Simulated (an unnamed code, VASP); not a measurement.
## TaN in two plane-wave programs

One calculation is typed for both programs; each brings its own data sets. How far apart do they land? The cell is generated by rule, not measured, and may not be a known phase. The cell is taken from a series of runs on this material, whose earlier steps may have relaxed, scaled, displaced or heated it; both programs get it as it stands.

Calculated with the unnamed code; plane waves, with VASP 6.6.1 beside it; PBEsol.

## 1. Starting point

Symmetry: Fm-3m, No. 225, cubic system. Conventional cell: a = 4.375 Å, b = 4.375 Å, c = 4.375 Å, α = 90.00°, β = 90.00°, γ = 90.00°. Nearest to N lie 6 Ta at 2.19 Å. Nearest to Ta lie 6 N at 2.19 Å. Farther neighbours and most contacts between anions are not listed.

Coordinates:

```
N Ta
1.0
     4.37461    0.00000    0.00000
     0.00000    4.37461    0.00000
     0.00000    0.00000    4.37461
N Ta
4 4
Direct
  0.50000 0.50000 0.50000
  0.00000 0.00000 0.50000
  0.00000 0.50000 0.00000
  0.50000 0.00000 0.00000
  0.00000 0.00000 0.00000
  0.50000 0.50000 0.00000
  0.50000 0.00000 0.50000
  0.00000 0.50000 0.50000
```

## 2. VASP: zone-centre phonons, PBEsol

Second derivatives magnify differences that forces hide, and they need a tight electronic threshold.

Lines of VASP's logs that name or quote its potential files are left out.

INCAR

```
SYSTEM = TaN
PREC = Accurate
ENCUT = 600
EDIFF = 1E-08
NELM = 120
ISMEAR = 1
SIGMA = 0.2
LREAL = .FALSE.
ALGO = Normal
GGA = PS
NBANDS = 40
LASPH = .TRUE.
LORBIT = 11
LWAVE = .FALSE.
LCHARG = .FALSE.
ISIF = 2
IBRION = 8
GGA_COMPAT = .FALSE.
KPAR = 2
```

POSCAR

```
TaN
1.0
    4.3746062201      0.0000000000      0.0000000000
    0.0000000000      4.3746062201      0.0000000000
    0.0000000000      0.0000000000      4.3746062201
N Ta
4 4
Direct
    0.5000000000      0.5000000000      0.5000000000
    0.0000000000      0.0000000000      0.5000000000
    0.0000000000      0.5000000000      0.0000000000
    0.5000000000      0.0000000000      0.0000000000
    0.0000000000      0.0000000000      0.0000000000
    0.5000000000      0.5000000000      0.0000000000
    0.5000000000      0.0000000000      0.5000000000
    0.0000000000      0.5000000000      0.5000000000
```

KPOINTS

```
Automatic mesh
0
Gamma
10 10 10
0 0 0
```

PAW data sets: N and Ta_pv (PBE family, release 64).

Started as:

```console
$ mpirun -np 2 vasp_std
```

Numbers of over 12 decimals in the logs are rounded to 6 here.

The log of the run:

```text
[banner, memory and clock lines left out]
running    2 mpi-ranks, on    1 nodes
 distrk:  each k-point on    1 cores,    2 groups
 distr:  one band on    1 cores,    1 groups

 POSCAR found type information on POSCAR N Ta
 POSCAR found :  2 types and       8 ions
|                                                                             |
|               ----> ADVICE to this user running VASP <----                  |
|                                                                             |
|     You enforced a specific xc type in the INCAR file but a different       |
|     [... a line on the potential file left out ...]
|     I HOPE YOU KNOW WHAT YOU ARE DOING!                                     |
|                                                                             |

 LDA part: xc-table for (Slater+PW92), standard interpolation
 POSCAR, INCAR and KPOINTS ok, starting setup
 FFT: planning ... GRIDC
 FFT: planning ... GRID_SOFT
 FFT: planning ... GRID
 WAVECAR not read
 entering main loop
       N       E                     dE             d eps       ncg     rms          rms(c)
DAV:   1     0.670966924726E+03    0.67097E+03   -0.37995E+04  4480   0.190E+03
DAV:   2    -0.534139231550E+02   -0.72438E+03   -0.69966E+03  5024   0.539E+02
DAV:   3    -0.102686061830E+03   -0.49272E+02   -0.47750E+02  5504   0.131E+02
DAV:   4    -0.103981718655E+03   -0.12957E+01   -0.12695E+01  5744   0.193E+01
DAV:   5    -0.104008850595E+03   -0.27132E-01   -0.27043E-01  5528   0.227E+00    0.502E+01
DAV:   6    -0.932425268850E+02    0.10766E+02   -0.60187E+01  5528   0.388E+01    0.228E+01
DAV:   7    -0.929620846077E+02    0.28044E+00   -0.27252E+00  5368   0.812E+00    0.123E+01
DAV:   8    -0.928671049521E+02    0.94980E-01   -0.43425E-01  5312   0.360E+00    0.968E-01
DAV:   9    -0.928508215481E+02    0.16283E-01   -0.10100E-01  5416   0.129E+00    0.307E-01
DAV:  10    -0.928507763310E+02    0.45217E-04   -0.11100E-02  5328   0.610E-01    0.153E-01
DAV:  11    -0.928503637657E+02    0.41257E-03   -0.13869E-03  5520   0.191E-01    0.336E-02
DAV:  12    -0.928503626573E+02    0.11084E-05   -0.21244E-04  5776   0.644E-02    0.996E-03
DAV:  13    -0.928503609047E+02    0.17526E-05   -0.19286E-05  5520   0.195E-02    0.397E-03
DAV:  14    -0.928503603446E+02    0.56010E-06   -0.39728E-06  5488   0.942E-03    0.216E-03
DAV:  15    -0.928503602640E+02    0.80635E-07   -0.22500E-07  5072   0.267E-03    0.886E-04
DAV:  16    -0.928503602478E+02    0.16214E-07   -0.72949E-08  4952   0.121E-03    0.140E-04
DAV:  17    -0.928503602504E+02   -0.25602E-08   -0.14564E-09  3056   0.254E-04
   1 F= -.92850360E+02 E0= -.92850309E+02  d E =-.152645E-03
 Linear response reoptimize wavefunctions to high precision
DAV:   1    -0.928503602497E+02    0.68667E-09   -0.15934E-10  3048   0.831E-05
DAV:   2    -0.928503602497E+02   -0.26375E-10   -0.44227E-11  3048   0.364E-05
 Linear response DOF=           2
 Linear response progress:
  Degree of freedom:   1/  2
       N       E                     dE             d eps       ncg     rms          rms(c)
RMM:   1    -0.246332313823E+00   -0.24633E+00    0.15107E-01 20162   0.207E+00
RMM:   2    -0.239992485329E+00    0.63398E-02   -0.21965E-02 17731   0.427E-01    0.141E-01
RMM:   3    -0.241136976025E+00   -0.11445E-02   -0.31774E-03 16300   0.170E-01    0.724E-02
RMM:   4    -0.242313638762E+00   -0.11767E-02   -0.73797E-04 16803   0.950E-02    0.257E-02
RMM:   5    -0.242534909912E+00   -0.22127E-03   -0.85686E-05 18092   0.322E-02    0.736E-03
RMM:   6    -0.242550842162E+00   -0.15932E-04   -0.66098E-06 18892   0.896E-03    0.338E-03
RMM:   7    -0.242530852268E+00    0.19990E-04   -0.89628E-07 17897   0.343E-03    0.856E-04
RMM:   8    -0.242536593071E+00   -0.57408E-05   -0.29539E-06 18324   0.178E-03    0.133E-04
RMM:   9    -0.242536974904E+00   -0.38183E-06    0.98000E-07 19969   0.654E-04    0.626E-05
RMM:  10    -0.242536732503E+00    0.24240E-06    0.19071E-07 18891   0.340E-04    0.157E-05
RMM:  11    -0.242536601357E+00    0.13115E-06    0.10298E-07 19475   0.252E-04    0.698E-06
RMM:  12    -0.242536599780E+00    0.15771E-08    0.68098E-08 19693   0.228E-04    0.312E-06
 first order change of Fermi-energy  -0.34851E-04
 force on displaced ion       1 direction 1 :  -8.518  -0.000   0.000
 Linear response progress:
  Degree of freedom:   2/  2
       N       E                     dE             d eps       ncg     rms          rms(c)
RMM:   1    -0.162299599447E+00   -0.16230E+00    0.11700E+01 10777   0.172E+01
RMM:   2    -0.194054784097E+00   -0.31755E-01   -0.48443E-02 16154   0.115E+00    0.106E-01
RMM:   3    -0.194414213968E+00   -0.35943E-03   -0.76328E-03 18048   0.256E-01    0.587E-02
RMM:   4    -0.194307850465E+00    0.10636E-03   -0.75082E-04 19622   0.892E-02    0.187E-02
RMM:   5    -0.194254944159E+00    0.52906E-04   -0.80448E-05 19994   0.242E-02    0.766E-03
RMM:   6    -0.194229335656E+00    0.25609E-04   -0.17854E-05 20749   0.854E-03    0.213E-03
RMM:   7    -0.194223351140E+00    0.59845E-05   -0.68093E-06 20190   0.279E-03    0.770E-04
RMM:   8    -0.194222046378E+00    0.13048E-05   -0.16013E-06 19999   0.141E-03    0.239E-04
RMM:   9    -0.194222755961E+00   -0.70958E-06   -0.37448E-06 21157   0.760E-04    0.771E-05
RMM:  10    -0.194223032085E+00   -0.27612E-06   -0.25280E-06 20409   0.500E-04    0.190E-05
RMM:  11    -0.194223055008E+00   -0.22924E-07   -0.19296E-06 21575   0.400E-04    0.954E-06
RMM:  12    -0.194223100892E+00   -0.45884E-07   -0.16780E-06 21471   0.357E-04    0.472E-06
RMM:  13    -0.194223155275E+00   -0.54383E-07   -0.19757E-06 22352   0.337E-04    0.318E-06
RMM:  14    -0.194223152652E+00    0.26227E-08   -0.17922E-06 21139   0.327E-04    0.209E-06
[...]
RMM:  48    -0.194223179052E+00   -0.10737E-07   -0.18674E-06 16046   0.311E-04    0.185E-07
RMM:  49    -0.194223177666E+00    0.13860E-08   -0.17739E-06 16044   0.311E-04    0.121E-07
RMM:  50    -0.194223180604E+00   -0.29384E-08   -0.18578E-06 16014   0.311E-04    0.179E-07
RMM:  51    -0.194223178566E+00    0.20378E-08   -0.17735E-06 16013   0.311E-04    0.123E-07
RMM:  52    -0.194223181970E+00   -0.34042E-08   -0.18370E-06 16009   0.311E-04    0.176E-07
RMM:  53    -0.194223170673E+00    0.11298E-07   -0.16751E-06 16011   0.311E-04    0.114E-07
RMM:  54    -0.194223176792E+00   -0.61189E-08   -0.18665E-06 16004   0.311E-04    0.163E-07
RMM:  55    -0.194223176169E+00    0.62272E-09   -0.17018E-06 16076   0.311E-04    0.957E-08
 first order change of Fermi-energy  -0.51444E-04
 force on displaced ion       5 direction 1 :  -5.602   0.000   0.000
 Linear response finished
```

From OUTCAR (step 2):

```text
ion  position               nearest neighbor table
   1  0.500  0.500  0.500-   6 2.19   7 2.19   8 2.19   6 2.19   7 2.19   8 2.19
   2  0.000  0.000  0.500-   5 2.19   7 2.19   8 2.19   5 2.19   8 2.19   7 2.19
   3  0.000  0.500  0.000-   5 2.19   6 2.19   8 2.19   8 2.19   5 2.19   6 2.19
   4  0.500  0.000  0.000-   5 2.19   6 2.19   7 2.19   7 2.19   6 2.19   5 2.19
   5  0.000  0.000  0.000-   2 2.19   3 2.19   4 2.19   2 2.19   3 2.19   4 2.19   6 3.09   7 3.09
                             8 3.09   7 3.09   6 3.09   8 3.09   8 3.09   8 3.09   6 3.09   7 3.09
   6  0.500  0.500  0.000-   1 2.19   3 2.19   4 2.19   1 2.19   4 2.19   3 2.19   5 3.09   7 3.09
                             8 3.09   7 3.09   5 3.09   7 3.09   7 3.09   8 3.09   5 3.09   8 3.09
   7  0.500  0.000  0.500-   1 2.19   2 2.19   4 2.19   4 2.19   1 2.19   2 2.19   5 3.09   5 3.09
                             6 3.09   6 3.09   6 3.09   8 3.09   6 3.09   8 3.09   5 3.09   8 3.09
   8  0.000  0.500  0.500-   1 2.19   2 2.19   3 2.19   3 2.19   2 2.19   1 2.19   5 3.09   5 3.09
                             6 3.09   6 3.09   5 3.09   7 3.09   5 3.09   7 3.09   6 3.09   7 3.09

  LATTYP: Found a simple cubic cell.
 ALAT       =     4.3746062201

 Subroutine GETGRP returns: Found 48 space group operations
 (whereof 48 operations were pure point group operations)

The static configuration has the point symmetry O_h .

 Found     56 irreducible k-points:

   k-points           NKPTS =     56   k-points in BZ     NKDIM =     56   number of bands    NBANDS=     40

   dimension x,y,z NGX =    36 NGY =   36 NGZ =   36
   dimension x,y,z NGXF=    72 NGYF=   72 NGZF=   72

   ENCUT  =  600.0 eV  44.10 Ry    6.64 a.u.   8.74  8.74  8.74*2*pi/ulx,y,z

   NELECT =      64.0000    total number of electrons

 k-points in reciprocal lattice and weights: Automatic mesh
   0.00000000  0.00000000  0.00000000       0.001
   0.10000000  0.00000000  0.00000000       0.006
   0.20000000  0.00000000  0.00000000       0.006
   0.30000000  0.00000000  0.00000000       0.006
   0.40000000  0.00000000  0.00000000       0.006
   0.50000000  0.00000000  0.00000000       0.003
   0.10000000  0.10000000  0.00000000       0.012
   0.20000000  0.10000000  0.00000000       0.024
   0.30000000  0.10000000  0.00000000       0.024
[...]
0.50000000  0.50000000  0.40000000       0.006
   0.50000000  0.50000000  0.50000000       0.001

 average (electrostatic) potential at core
       1 -61.1875       2 -61.1875       3 -61.1875       4 -61.1875       5 -34.3917
       6 -34.3917       7 -34.3917       8 -34.3917

 Eigenvectors and eigenvalues of the dynamical matrix
 ----------------------------------------------------

   1 f  =   13.797356 THz    86.691343 2PiTHz  460.230247 cm-1    57.061253 meV
             X         Y         Z           dx          dy          dz
      2.187303  2.187303  2.187303     0.147957    0.167093    0.003885
      0.000000  0.000000  2.187303    -0.006444    0.637532   -0.003885
      0.000000  2.187303  0.000000     0.006444   -0.167093    0.010805
      2.187303  0.000000  0.000000    -0.147957   -0.637532   -0.010805
      0.000000  0.000000  0.000000     0.045713    0.051625    0.001200
      2.187303  2.187303  0.000000    -0.001991    0.196970   -0.001200
      2.187303  0.000000  2.187303     0.001991   -0.051625    0.003338
      0.000000  2.187303  2.187303    -0.045713   -0.196970   -0.003338

   2 f  =   13.797356 THz    86.691343 2PiTHz  460.230247 cm-1    57.061253 meV
             X         Y         Z           dx          dy          dz
      2.187303  2.187303  2.187303    -0.000366   -0.194166    0.180333
      0.000000  0.000000  2.187303    -0.619927    0.043610   -0.180333
      0.000000  2.187303  0.000000     0.619927    0.194166    0.000000
      2.187303  0.000000  0.000000     0.000366   -0.043610   -0.000000
      0.000000  0.000000  0.000000    -0.000113   -0.059989    0.055715
      2.187303  2.187303  0.000000    -0.191531    0.013474   -0.055715
      2.187303  0.000000  2.187303     0.191531    0.059989    0.000000
      0.000000  2.187303  2.187303     0.000113   -0.013474    0.000000

   3 f  =   13.797356 THz    86.691343 2PiTHz  460.230247 cm-1    57.061253 meV
             X         Y         Z           dx          dy          dz
      2.187303  2.187303  2.187303    -0.064969    0.016741    0.634567
      0.000000  0.000000  2.187303     0.179840    0.006440   -0.634567
      0.000000  2.187303  0.000000    -0.179840   -0.016741    0.129887
      2.187303  0.000000  0.000000     0.064969   -0.006440   -0.129887
      0.000000  0.000000  0.000000    -0.020073    0.005172    0.196054
      2.187303  2.187303  0.000000     0.055563    0.001990   -0.196054
      2.187303  0.000000  2.187303    -0.055563   -0.005172    0.040129
      0.000000  2.187303  2.187303     0.020073   -0.001990   -0.040129

   4 f  =   13.797356 THz    86.691343 2PiTHz  460.230247 cm-1    57.061253 meV
             X         Y         Z           dx          dy          dz
      2.187303  2.187303  2.187303     0.019830   -0.004133   -0.123299
      0.000000  0.000000  2.187303    -0.035594   -0.014361    0.123299
      0.000000  2.187303  0.000000     0.035594    0.004133    0.662831
      2.187303  0.000000  0.000000    -0.019830    0.014361   -0.662831
      0.000000  0.000000  0.000000     0.006126   -0.001277   -0.038094
      2.187303  2.187303  0.000000    -0.010997   -0.004437    0.038094
      2.187303  0.000000  2.187303     0.010997    0.001277    0.204787
      0.000000  2.187303  2.187303    -0.006126    0.004437   -0.204787

   5 f  =   13.797356 THz    86.691343 2PiTHz  460.230247 cm-1    57.061253 meV
             X         Y         Z           dx          dy          dz
      2.187303  2.187303  2.187303    -0.633882   -0.124719   -0.074136
      0.000000  0.000000  2.187303     0.030561    0.180391    0.074136
      0.000000  2.187303  0.000000    -0.030561    0.124719    0.009945
      2.187303  0.000000  0.000000     0.633882   -0.180391   -0.009945
      0.000000  0.000000  0.000000    -0.195843   -0.038533   -0.022905
      2.187303  2.187303  0.000000     0.009442    0.055733    0.022905
      2.187303  0.000000  2.187303    -0.009442    0.038533    0.003072
      0.000000  2.187303  2.187303     0.195843   -0.055733   -0.003072

   6 f  =   13.797356 THz    86.691343 2PiTHz  460.230247 cm-1    57.061253 meV
             X         Y         Z           dx          dy          dz
      2.187303  2.187303  2.187303     0.167687   -0.612339   -0.022841
      0.000000  0.000000  2.187303     0.193746    0.123671    0.022841
      0.000000  2.187303  0.000000    -0.193746    0.612339    0.000000
      2.187303  0.000000  0.000000    -0.167687   -0.123671    0.000000
      0.000000  0.000000  0.000000     0.051808   -0.189186   -0.007057
      2.187303  2.187303  0.000000     0.059859    0.038209    0.007057
      2.187303  0.000000  2.187303    -0.059859    0.189186    0.000000
      0.000000  2.187303  2.187303    -0.051808   -0.038209   -0.000000

   7 f  =   13.252043 THz    83.265040 2PiTHz  442.040563 cm-1    54.806020 meV
             X         Y         Z           dx          dy          dz
      2.187303  2.187303  2.187303     0.030894   -0.007528   -0.423784
      0.000000  0.000000  2.187303    -0.030894    0.007528   -0.423784
      0.000000  2.187303  0.000000    -0.030894   -0.007528    0.423784
      2.187303  0.000000  0.000000     0.030894    0.007528    0.423784
      0.000000  0.000000  0.000000    -0.019151    0.004666    0.262693
      2.187303  2.187303  0.000000     0.019151   -0.004666    0.262693
      2.187303  0.000000  2.187303     0.019151    0.004666   -0.262693
      0.000000  2.187303  2.187303    -0.019151   -0.004666   -0.262693

   8 f  =   13.252043 THz    83.265040 2PiTHz  442.040563 cm-1    54.806020 meV
             X         Y         Z           dx          dy          dz
      2.187303  2.187303  2.187303     0.414157   -0.089819    0.031788
      0.000000  0.000000  2.187303    -0.414157    0.089819    0.031788
      0.000000  2.187303  0.000000    -0.414157   -0.089819   -0.031788
      2.187303  0.000000  0.000000     0.414157    0.089819   -0.031788
      0.000000  0.000000  0.000000    -0.256725    0.055677   -0.019705
      2.187303  2.187303  0.000000     0.256725   -0.055677   -0.019705
      2.187303  0.000000  2.187303     0.256725    0.055677    0.019705
      0.000000  2.187303  2.187303    -0.256725   -0.055677    0.019705

   9 f  =   13.252043 THz    83.265040 2PiTHz  442.040563 cm-1    54.806020 meV
             X         Y         Z           dx          dy          dz
      2.187303  2.187303  2.187303     0.090130    0.415307   -0.000806
      0.000000  0.000000  2.187303    -0.090130   -0.415307   -0.000806
      0.000000  2.187303  0.000000    -0.090130    0.415307    0.000806
      2.187303  0.000000  0.000000     0.090130   -0.415307    0.000806
      0.000000  0.000000  0.000000    -0.055870   -0.257438    0.000500
      2.187303  2.187303  0.000000     0.055870    0.257438    0.000500
      2.187303  0.000000  2.187303     0.055870   -0.257438   -0.000500
      0.000000  2.187303  2.187303    -0.055870    0.257438   -0.000500

  10 f  =   12.355630 THz    77.632714 2PiTHz  412.139460 cm-1    51.098758 meV
             X         Y         Z           dx          dy          dz
      2.187303  2.187303  2.187303    -0.402137   -0.263897   -0.025686
      0.000000  0.000000  2.187303    -0.402137   -0.263897   -0.025686
      0.000000  2.187303  0.000000    -0.402137   -0.263897   -0.025686
      2.187303  0.000000  0.000000    -0.402137   -0.263897   -0.025686
      0.000000  0.000000  0.000000     0.111961    0.073473    0.007151
      2.187303  2.187303  0.000000     0.111961    0.073473    0.007151
      2.187303  0.000000  2.187303     0.111961    0.073473    0.007151
      0.000000  2.187303  2.187303     0.111961    0.073473    0.007151

  11 f  =   12.355630 THz    77.632714 2PiTHz  412.139460 cm-1    51.098758 meV
             X         Y         Z           dx          dy          dz
      2.187303  2.187303  2.187303     0.019921    0.016460   -0.480986
      0.000000  0.000000  2.187303     0.019921    0.016460   -0.480986
      0.000000  2.187303  0.000000     0.019921    0.016460   -0.480986
      2.187303  0.000000  0.000000     0.019921    0.016460   -0.480986
    [... 145 further lines ...]
      2.187303  0.000000  2.187303     0.179593   -0.385163   -0.000000
      0.000000  2.187303  2.187303    -0.179593    0.385163   -0.000000

 ELASTIC MODULI CONTR FROM IONIC RELAXATION (kBar)
 Direction    XX          YY          ZZ          XY          YZ          ZX
 --------------------------------------------------------------------------------
 XX          -0.0000     -0.0000     -0.0000     -0.0000      0.0000     -0.0000
 YY          -0.0000     -0.0000     -0.0000     -0.0000     -0.0000      0.0000
 ZZ          -0.0000     -0.0000     -0.0000      0.0000     -0.0000     -0.0000
 XY          -0.0000     -0.0000      0.0000     -0.0000      0.0000      0.0000
 YZ           0.0000     -0.0000     -0.0000      0.0000     -0.0000      0.0000
 ZX          -0.0000      0.0000     -0.0000      0.0000      0.0000     -0.0000
 --------------------------------------------------------------------------------
```

(Part 1 of 2 ends here.)

[Lines on the potential files, build, host, timing and source positions are cut from VASP's logs without a mark.]

[Logs are printed without paths, hosts, clocks, repeated set-up lines and the standing remarks that a program may print on its own settings, such as how far it seeks lower states.]

[Hosts, paths, dates, database ids (printed as entryN), source tags and the programs' standing remarks are cut or masked in the printed files.]

[VASP runs that did not converge can be left out without a line of their own.]
